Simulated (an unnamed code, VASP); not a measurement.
## Cross-check of In3Sb between VASP and the unnamed code

Aim: how closely do two programs agree when they are given the same cell, functional and k mesh? The cell is generated by rule, not measured, and may not be a known phase. The cell is taken from a series of runs on this material, whose earlier steps may have relaxed, scaled, displaced or heated it; both programs get it as it stands.

Method: plane waves, with VASP 6.6.1 beside it; PBEsol, in the unnamed code.

The structure was built from a prototype and need not be the compound's stable phase.

### 1. Starting point

Symmetry: P4/nmm, No. 129, tetragonal system. Conventional cell: a = 5.284 Å, b = 5.284 Å, c = 7.473 Å, α = 90.00°, β = 90.00°, γ = 90.00°. Sb has 5 In at 2.93 to 3.35 Å nearest. Nearest to In lie 4 Sb at 2.93 Å and 4 In at 3.37 Å. Nearest to In lie 4 In at 3.12 Å. Nearest to In lie 8 In at 3.12 to 3.37 Å and 1 Sb at 3.35 Å. Farther neighbours are not listed.

### 2. The unnamed code: single point, PBEsol, pair 1

The unnamed code runs on its default PAW (the set named soft_2) files.

A single point takes one fixed geometry, so differences don't come from the geometry; what else differs is listed under the comparison.

input.yaml

```yaml
crystal:
  lattice:
    - [0.0, -3.7366996105, -3.7366996105]
    - [0.0, 3.7366996105, -3.7366996105]
    - [7.473399221, 0.0, 0.0]
  atoms:
    - { symbol: Sb, position: [0.5, 0.5, 0.5802847516] }
    - { symbol: Sb, position: [0.0, 0.0, -0.0802847516] }
    - { symbol: In, position: [0.0, 0.5, 0.75] }
    - { symbol: In, position: [0.5, 0.0, 0.25] }
    - { symbol: In, position: [0.0, 0.5, 0.25] }
    - { symbol: In, position: [0.5, 0.0, 0.75] }
    - { symbol: In, position: [0.5, 0.5, 0.02902477] }
    - { symbol: In, position: [0.0, 0.0, 0.47097523] }
kpoints:
  mp_grid: { grid: [6, 6, 4] }
hamiltonian:
  xc: pbesol
scf:
  occupations: { method: methfessel_paxton, width: 0.15 }
output:
  forces: true
  stress: true
  eigenvalues: true
```

Started as:

```
dft run input.yaml --threads 4 --pin off --max-ram 7168MiB --backend cpu --events-out ev --progress --plain --runs-dir out
```

Numbers of over 12 decimals in the logs are rounded to 6 here.

The log of the run:

```text
Engine: dft, aarch64-unknown-linux-gnu
Pseudopotentials: kind: paw
Pseudopotential: Sb, paw, valence charge 15, recommended cutoff 420 eV (normal), Sb.paw
Pseudopotential: In, paw, valence charge 13, recommended cutoff 420 eV (normal), In.paw
Functional definition: PBEsol
  exchange = pbesol_x
  correlation = pbesol_c
Crystal: 8 atoms, lattice volume = 208.701 Å³
Basis set: ecut = 420 eV, 4129 PW (Γ), exchange–correlation on 72×72×100 points (8 copies of the dense FFT grid, shifted against one another)
Bands: 65, of which v1, the nominal top of the filled ones, is band 54 counted from 1 (53 counted from 0)
Symmetry: 16 space group operations
Space group: P4/nmm (ITA 129), of the structure as read, at distance tolerance 5.9e-5 Å
k-points: 30 of 144
Non-local potential: Sb, projectors of the file, l = 0: 2, l = 1: 2, l = 2: 2, l = 3: 2
Non-local potential: In, projectors of the file, l = 0: 2, l = 1: 2, l = 2: 2, l = 3: 2
PAW form: soft (Blöchl's): semilocal exchange-correlation on the pseudo side does not see the compensation charge
PAW frozen core: Sb, regenerated for the run's functional, and the local potential with it (the file was generated under x = pbe(κ = 0.804, μ = 0.219515), c = pbe(β = 0.066725))
PAW frozen core: In, regenerated for the run's functional, and the local potential with it (the file was generated under x = pbe(κ = 0.804, μ = 0.219515), c = pbe(β = 0.066725))
PAW one-centre angular grid: Sb, 590 points (default); XC on 64 Gauss nodes
PAW one-centre angular grid: In, 590 points (default); XC on 64 Gauss nodes
Initial density: superposition of atomic densities (neutral atoms: chi_scale 0, normalization atom), corrected by the library's trained network
Initial wavefunctions: pseudopotential atomic-orbital guess
Functional: x = pbesol(κ = 0.804, μ = 0.123457), c = pbesol(β = 0.046)
SCF iter   1: F=—  HF=-45968.127632 eV  |F-HF|=—  |Δ(HF+E_count)|=         —  Δρ=3.24e-3  dr2=2.79e-2  ethr=1.77e-3  ⟨swp⟩=7.6  Hψ=8254  notcnv=0
preconditioner: auto → Kerker (q_TF=auto, 2.445 Å⁻¹)  [metal: Δε(μ)=0.041 eV  Ē_g=13.904 eV  σ=0.150 eV  W_gap=0.23  n_scr=48 (ndim 8)  ℏωp=24.1 eV  f_vac=0.000  D(μ)=2.65/eV (n_scr^D=14)]
SCF iter   2: F=—  HF=-45968.113834 eV  |F-HF|=—  |Δ(HF+E_count)|=   1.38e-2  S|Δr|=    0.00e0  Δρ=1.64e-3  dr2=9.67e-3  ethr=2.58e-5  ⟨swp⟩=2.4  Hψ=3753  notcnv=0
SCF iter   3: F=—  HF=-45968.111399 eV  |F-HF|=—  |Δ(HF+E_count)|=   2.44e-3  S|Δr|=    0.00e0  Δρ=4.53e-4  dr2=1.29e-3  ethr=8.96e-6  ⟨swp⟩=2.0  Hψ=3457  notcnv=0
SCF iter   4: F=—  HF=-45968.111173 eV  |F-HF|=—  |Δ(HF+E_count)|=   2.26e-4  S|Δr|=    0.00e0  Δρ=1.71e-4  dr2=3.15e-4  ethr=1.19e-6  ⟨swp⟩=2.0  Hψ=3441  notcnv=0
SCF iter   5: F=—  HF=-45968.111102 eV  |F-HF|=—  |Δ(HF+E_count)|=   7.12e-5  S|Δr|=    0.00e0  Δρ=4.62e-5  dr2=1.52e-5  ethr=2.92e-7  ⟨swp⟩=2.0  Hψ=2090  notcnv=0
SCF iter   6: F=—  HF=-45968.111107 eV  |F-HF|=—  |Δ(HF+E_count)|=   5.20e-6  S|Δr|=    0.00e0  Δρ=1.52e-5  dr2=7.97e-7  ethr=1.41e-8  ⟨swp⟩=2.0  Hψ=2268  notcnv=0
SCF iter   7: F=-45968.111107 eV  HF=-45968.111107 eV  |F-HF|=3.08e-8  |Δ(HF+E_count)|=   2.18e-7  S|Δr|=    0.00e0  Δρ=4.07e-6  dr2=5.17e-8  ethr=9.26e-11  ⟨swp⟩=10.3  Hψ=9237  notcnv=0
SCF 1 converged in 7 iterations: F = -45968.111107 eV  dr2 = 5.17e-8
  greatest PAW one-centre occupation: 0.996 electrons in one spin orbital (limit 2), on the Sb atom at site 1 (counted from 0), in its partial waves of l = 2
SCF converged after 7 iterations
Stability not checked: this state was not tested for a lower state beside it, because cold or Methfessel-Paxton smearing, or corrected tetrahedra, fill the levels in a way that the test cannot read (fill_not_monotonic; see scf.lower_state_search)
Free energy (F): -45968.111107 eV
Harris-Foulkes:  -45968.111107 eV  (|F-HF|=3.08e-8)
Internal energy: -45968.113776 eV  (E = F + TS)
E sigma→0 (E₀):  -45968.111774 eV
Entropy (-TS):   0.002669 eV (0.334 meV/atom)
Fermi energy:    10.586253 eV
--- Per-component energies (eV) ---
  E_band       = -432.484368
  E_kinetic    = 1869.679012
  E_local      = -9558.802953  (includes V_loc(G=0)·N_el)
  E_nonlocal   = 2933.070680
  E_hartree    = 3951.368078
  E_xc         = -1562.057148
  E_vxc        = -799.388894  (∫ρ·V_xc dr)
  E_paw        = -33487.820547  (= ΣΔE_a)
  E_vpaw       = -2779.777669  (= ΣTr[D̂ρ^β])
  E_aug_tail   = 0.000146  (compensation charges beyond the density's cutoff)
  E_ewald      = -10115.630173
  E_core_change = 2.079129  (= ΣΔE_core)
  E_smearing   = 0.002669  (= −TS)
  E_closure    = 0.000000  (closes the sum)
  Σ components = -45968.111107   (vs F -45968.111107, Δ=0.00e0)
--- Forces (eV/Å), atoms counted from 1 ---
  atom   1  Sb    -0.66984788    -0.00000000     0.00000000
  atom   2  Sb     0.66984788     0.00000000     0.00000000
  atom   3  In     0.00000000     0.00000000    -0.00000000
  atom   4  In     0.00000000     0.00000000    -0.00000000
  atom   5  In     0.00000000     0.00000000     0.00000000
  atom   6  In    -0.00000000     0.00000000     0.00000000
  atom   7  In    -0.01506989    -0.00000000     0.00000000
  atom   8  In     0.01506989    -0.00000000     0.00000000
  max |Σ_I F_I| component: 1.11e-16 eV/Å
--- Stress (GPa, compression-positive) ---
        0.708916       0.000000       0.000000
        0.000000       2.636286      -0.000000
        0.000000      -0.000000       2.636286
  P = ⅓ Tr σ = 1.9938 GPa (19.938 kbar)
--- Band table (eV; the first three rows and the last of 30) ---
  k-point 0: bands = [... 50 lower, 9.0387, 9.2398, 9.8055, 9.8055, 10.4109, 10.6876, 11.2054, 11.2054, ... 7 higher]
  k-point 1: bands = [... 50 lower, 8.4171, 9.1629, 9.8320, 10.1134, 10.1134, 11.2552, 11.5190, 11.8299, ... 7 higher]
  k-point 2: bands = [... 50 lower, 7.9574, 7.9574, 10.2733, 10.2733, 10.6687, 11.0403, 12.3261, 12.3261, ... 7 higher]
  k-point 29: bands = [... 50 lower, 9.2951, 9.2951, 10.0305, 10.0305, 10.5913, 10.5913, 13.9067, 13.9067, ... 7 higher]
```

Elapsed: 5.5 s, on 4 threads of Arm Neoverse V2, shared host.

Reading the cycles: dr2 is the Hartree energy of the density residual (eV), the measure of convergence; HF is the Harris–Foulkes estimate of the energy, which meets the free energy F at convergence.

The run ends at a pressure of 1.99 GPa, with forces up to 0.67 eV/Å.

### 3. VASP: single point, PBEsol, pair 1

The same cell, functional, mesh and smearing now go to VASP, with its own data sets.

Lines of VASP's logs that name or quote its potential files are left out.

INCAR

```
SYSTEM = In3Sb
PREC = Accurate
ENCUT = 500
EDIFF = 1E-06
NELM = 120
ISMEAR = 1
SIGMA = 0.15
LREAL = .FALSE.
ALGO = Normal
GGA = PS
NBANDS = 54
LORBIT = 11
LWAVE = .FALSE.
LCHARG = .FALSE.
ISIF = 2
LASPH = .TRUE.
GGA_COMPAT = .FALSE.
KPAR = 2
```

POSCAR

```
In3Sb
1.0
    0.0000000000     -3.7366996105     -3.7366996105
    0.0000000000      3.7366996105     -3.7366996105
    7.4733992210      0.0000000000      0.0000000000
Sb In
2 6
Direct
    0.5000000000      0.5000000000      0.5802847516
    0.0000000000      0.0000000000      0.9197152484
    0.0000000000      0.5000000000      0.7500000000
    0.5000000000      0.0000000000      0.2500000000
    0.0000000000      0.5000000000      0.2500000000
    0.5000000000      0.0000000000      0.7500000000
    0.5000000000      0.5000000000      0.0290247700
    0.0000000000      0.0000000000      0.4709752300
```

KPOINTS

```
Automatic mesh
0
Gamma
6 6 4
0 0 0
```

The projector-augmented-wave data sets are Sb and In_d (PBE family, release 64).

Started as:

```
mpirun -np 2 vasp_std
```

The log of the run:

```text
[banner, memory and clock lines left out]
running    2 mpi-ranks, on    1 nodes
 distrk:  each k-point on    1 cores,    2 groups
 distr:  one band on    1 cores,    1 groups

 POSCAR found type information on POSCAR SbIn
 POSCAR found :  2 types and       8 ions
|                                                                             |
|               ----> ADVICE to this user running VASP <----                  |
|                                                                             |
|     You enforced a specific xc type in the INCAR file but a different       |
|     [... a line on the potential file left out ...]
|     I HOPE YOU KNOW WHAT YOU ARE DOING!                                     |
|                                                                             |

 LDA part: xc-table for (Slater+PW92), standard interpolation
 POSCAR, INCAR and KPOINTS ok, starting setup
 FFT: planning ... GRIDC
 FFT: planning ... GRID_SOFT
 FFT: planning ... GRID
 WAVECAR not read
 entering main loop
       N       E                     dE             d eps       ncg     rms          rms(c)
DAV:   1     0.908361449614E+03    0.90836E+03   -0.38785E+04  3240   0.200E+03
DAV:   2     0.923172015756E+02   -0.81604E+03   -0.80271E+03  3240   0.526E+02
DAV:   3    -0.201718814985E+02   -0.11249E+03   -0.10970E+03  3600   0.210E+02
DAV:   4    -0.266362274624E+02   -0.64643E+01   -0.64094E+01  3888   0.534E+01
DAV:   5    -0.268707167755E+02   -0.23449E+00   -0.23444E+00  4464   0.911E+00    0.713E+00
DAV:   6    -0.265599847992E+02    0.31073E+00   -0.67309E-01  4066   0.822E+00    0.366E+00
DAV:   7    -0.265227004143E+02    0.37284E-01   -0.31586E-01  4340   0.551E+00    0.993E-01
DAV:   8    -0.265180713421E+02    0.46291E-02   -0.33629E-02  4444   0.232E+00    0.726E-01
DAV:   9    -0.265167777549E+02    0.12936E-02   -0.80795E-03  4202   0.757E-01    0.121E-01
DAV:  10    -0.265167397842E+02    0.37971E-04   -0.90308E-04  4468   0.385E-01    0.709E-02
DAV:  11    -0.265167417854E+02   -0.20012E-05   -0.11566E-04  4446   0.104E-01    0.371E-02
DAV:  12    -0.265167438826E+02   -0.20972E-05   -0.18727E-05  4236   0.347E-02    0.131E-02
DAV:  13    -0.265167432246E+02    0.65797E-06   -0.10547E-06  2022   0.923E-03
   1 F= -.26516743E+02 E0= -.26517652E+02  d E =0.272554E-02
```

From OUTCAR (step 3):

```text
ion  position               nearest neighbor table
   1  0.500  0.500  0.580-   3 2.93   6 2.93   6 2.93   3 2.93   7 3.35   4 3.62   4 3.62   5 3.62
                             5 3.62   8 3.82   8 3.82   8 3.82   8 3.82
   2  0.000  0.000  0.920-   3 2.93   6 2.93   3 2.93   6 2.93   8 3.35   4 3.62   5 3.62   4 3.62
                             5 3.62   7 3.82   7 3.82   7 3.82   7 3.82
   3  0.000  0.500  0.750-   1 2.93   2 2.93   2 2.93   1 2.93   7 3.37   8 3.37   8 3.37   7 3.37
                             6 3.74   6 3.74   5 3.74   6 3.74   5 3.74   6 3.74
   4  0.500  0.000  0.250-   7 3.12   8 3.12   7 3.12   8 3.12   1 3.62   1 3.62   2 3.62   2 3.62
                             5 3.74   6 3.74   6 3.74   5 3.74   5 3.74   5 3.74
   5  0.000  0.500  0.250-   7 3.12   8 3.12   8 3.12   7 3.12   2 3.62   1 3.62   1 3.62   2 3.62
                             4 3.74   4 3.74   3 3.74   4 3.74   3 3.74   4 3.74
   6  0.500  0.000  0.750-   1 2.93   2 2.93   1 2.93   2 2.93   7 3.37   7 3.37   8 3.37   8 3.37
                             3 3.74   4 3.74   4 3.74   3 3.74   3 3.74   3 3.74
   7  0.500  0.500  0.029-   4 3.12   5 3.12   4 3.12   5 3.12   1 3.35   3 3.37   6 3.37   3 3.37
                             6 3.37   2 3.82   2 3.82   2 3.82   2 3.82
   8  0.000  0.000  0.471-   4 3.12   5 3.12   5 3.12   4 3.12   2 3.35   3 3.37   3 3.37   6 3.37
                             6 3.37   1 3.82   1 3.82   1 3.82   1 3.82

  LATTYP: Found a simple tetragonal cell.
 ALAT       =     5.2844912677
 C/A-ratio  =     1.4142135624

 Subroutine GETGRP returns: Found 16 space group operations
 (whereof  8 operations were pure point group operations)

The static configuration has the point symmetry C_4v.
 The point group associated with its full space group is D_4h.

 Found     30 irreducible k-points:

   k-points           NKPTS =     30   k-points in BZ     NKDIM =     30   number of bands    NBANDS=     54

   dimension x,y,z NGX =    40 NGY =   40 NGZ =   56
   dimension x,y,z NGXF=    80 NGYF=   80 NGZF=  112

   ENCUT  =  500.0 eV  36.75 Ry    6.06 a.u.   9.63  9.63 13.63*2*pi/ulx,y,z

   NELECT =      88.0000    total number of electrons

 k-points in reciprocal lattice and weights: Automatic mesh
   0.00000000  0.00000000  0.00000000       0.007
   0.16666667  0.00000000  0.00000000       0.028
   0.33333333  0.00000000  0.00000000       0.028
   0.50000000  0.00000000  0.00000000       0.014
   0.16666667  0.16666667  0.00000000       0.028
   0.33333333  0.16666667  0.00000000       0.056
   0.50000000  0.16666667  0.00000000       0.028
   0.33333333  0.33333333  0.00000000       0.028
   0.50000000  0.33333333  0.00000000       0.028
[...]
0.50000000  0.33333333  0.50000000       0.028
   0.50000000  0.50000000  0.50000000       0.007

 average (electrostatic) potential at core
       1 -84.7180       2 -84.7180       3 -93.4386       4 -93.3680       5 -93.3680
       6 -93.4386       7 -93.4274       8 -93.4274

 E-fermi :   7.7225

 k-point     1 :       0.0000    0.0000    0.0000
  band No.  band energies     occupation
    ...
     41       6.1771      2.00000
     42       6.3786      2.00000
     43       6.9398      2.00000
     44       6.9398      2.00000
     45       7.5444      2.07048
     46       7.8234      0.10052
     47       8.3383     -0.00000
     48       8.3383     -0.00000
     49       8.8540     -0.00000
     50       9.4192     -0.00000
    ...

 k-point     2 :       0.1667    0.0000    0.0000
  band No.  band energies     occupation
    ...
     40       5.9501      2.00000
     41       6.0326      2.00000
     42       6.0750      2.00000
     43       6.3961      2.00000
     44       7.0817      2.00000
     45       8.0076     -0.02178
     46       8.2839     -0.00000
     47       8.3039     -0.00000
     48       9.0880     -0.00000
     49       9.2041     -0.00000
    ...

 k-point     3 :       0.3333    0.0000    0.0000
  band No.  band energies     occupation
    ...
     40       5.5681      2.00000
     41       6.1649      2.00000
     42       6.3494      2.00000
     43       7.3774      2.00538
     44       7.4569      2.03116
     45       7.7728      0.46636
     46       7.9433     -0.05776
     47       8.0936     -0.00261
     48       9.4880     -0.00000
     49       9.8953     -0.00000
    ...

  Total        0.9363741      3.4879452      3.4879452      0.0000000      0.0000000      0.0000000
  in kB        7.1884529     26.7766152     26.7766152      0.0000000      0.0000000      0.0000000
  external PRESSURE =      20.2472278 kB  Pullay stress =       0.0000000 kB

  energy-cutoff  :      500.00
  volume of cell :      208.70
      direct lattice vectors                 reciprocal lattice vectors
     0.000000000 -3.736699611 -3.736699611     0.000000000 -0.133807919 -0.133807919
     0.000000000  3.736699611 -3.736699611     0.000000000  0.133807919 -0.133807919
     7.473399221  0.000000000  0.000000000     0.133807919  0.000000000  0.000000000

 POSITION                                       TOTAL-FORCE (eV/Angst)
 -----------------------------------------------------------------------------------
      4.33670      0.00000     -3.73670        -0.686804     -0.000000     -0.000000
      6.87340      0.00000      0.00000         0.686804      0.000000      0.000000
      5.60505      1.86835     -1.86835        -0.000000     -0.000000     -0.000000
      1.86835     -1.86835     -1.86835        -0.000000      0.000000      0.000000
      1.86835      1.86835     -1.86835        -0.000000     -0.000000      0.000000
      5.60505     -1.86835     -1.86835        -0.000000      0.000000      0.000000
      0.21691      0.00000     -3.73670        -0.011799      0.000000      0.000000
      3.51979      0.00000      0.00000         0.011799     -0.000000     -0.000000
 -----------------------------------------------------------------------------------
    total drift:                                0.000000      0.000000      0.000000

  FREE ENERGIE OF THE ION-ELECTRON SYSTEM (eV)
  ---------------------------------------------------
  free  energy   TOTEN  =       -26.5167432246 eV

  energy  without entropy=      -26.5194687694  energy(sigma->0) =      -26.51765174

 total charge
# of ion       s       p       d       tot
------------------------------------------
    1        1.212   1.183   0.035   2.430
    2        1.212   1.183   0.035   2.430
    3        0.953   0.613   9.871  11.437
    4        1.025   0.442   9.850  11.317
    5        1.025   0.442   9.850  11.317
    6        0.953   0.613   9.871  11.437
    7        1.008   0.493   9.850  11.350
    8        1.008   0.493   9.850  11.350
--------------------------------------------------
tot          8.395   5.464  59.212  73.071

[... 3 further parts left out ...]
```

The run ends at a pressure of 2.02 GPa, with forces up to 0.69 eV/Å.

### 4. Differences

Known differences besides the potentials themselves: the data sets hold 108 valence electrons in the unnamed code (on its default PAW (the set named soft_2) files) and 88 in VASP; the cutoff is 420 eV in the unnamed code and 500 eV in VASP; the unnamed code makes its cores anew for this functional, VASP keeps those of its PBE data sets. Total energies have different zeros and are not compared.

Both answers:

| quantity | unnamed code | VASP | difference |
| --- | --- | --- | --- |
| pressure (GPa) | 1.99 | 2.02 | -0.03 |

Forces (eV/Å; atoms numbered as in POSCAR):

| atom | unnamed code x, y, z | VASP x, y, z |
| --- | --- | --- |
| Sb1 | -0.670, 0.000, 0.000 | -0.687, 0.000, 0.000 |
| Sb2 | 0.670, 0.000, 0.000 | 0.687, 0.000, 0.000 |
| In3 | 0.000, 0.000, 0.000 | 0.000, 0.000, 0.000 |
| In4 | 0.000, 0.000, 0.000 | 0.000, 0.000, 0.000 |
| In5 | 0.000, 0.000, 0.000 | 0.000, 0.000, 0.000 |
| In6 | 0.000, 0.000, 0.000 | 0.000, 0.000, 0.000 |
| In7 | -0.015, 0.000, 0.000 | -0.012, 0.000, 0.000 |
| In8 | 0.015, 0.000, 0.000 | 0.012, 0.000, 0.000 |

The forces differ by 5.0 meV/Å r.m.s., which is 2.5 % of the r.m.s. force of 0.198 eV/Å (both taken over all components).

(Continued in part 2 of 2.)

[Lines on the potential files, build, host, timing and source positions are cut from VASP's logs without a mark.]

[Logs are printed without paths, hosts, clocks, repeated set-up lines and the standing remarks that a program may print on its own settings, such as how far it seeks lower states.]

[Hosts, paths, dates, database ids (printed as entryN), source tags and the programs' standing remarks are cut or masked in the printed files.]

[VASP runs that did not converge can be left out without a line of their own.]
